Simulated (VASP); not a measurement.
Data:

```yaml
crystal:
  lattice:
    - [0.00000, 3.41435, 3.41435]
    - [3.41435, 0.00000, 3.41435]
    - [3.41435, 3.41435, 0.00000]
  atoms:
    - { symbol: Mg, position: [0.25000, 0.25000, 0.25000] }
    - { symbol: Mg, position: [0.75000, 0.75000, 0.75000] }
    - { symbol: Sn, position: [0.00000, 0.00000, 0.00000] }
```

Level of theory: optB86b-vdW, VASP's PBE PAW potentials (set 64) (plane waves; VASP). Numerical set-up: 520 eV cut-off, 8×8×8 Γ-centred mesh, first-order Methfessel-Paxton smearing of 0.10 eV, potentials Mg Sn_d.

Give the stress tensor in GPa (positive for a compressed cell).

```
-1.19   0.00   0.00
 0.00  -1.19   0.00
 0.00   0.00  -1.19
```
The pressure is its mean diagonal, -1.19 GPa.

The compound is Mg2Sn in the antifluorite structure. This cell is one point of a volume scan, at 1.03 of the reference volume.
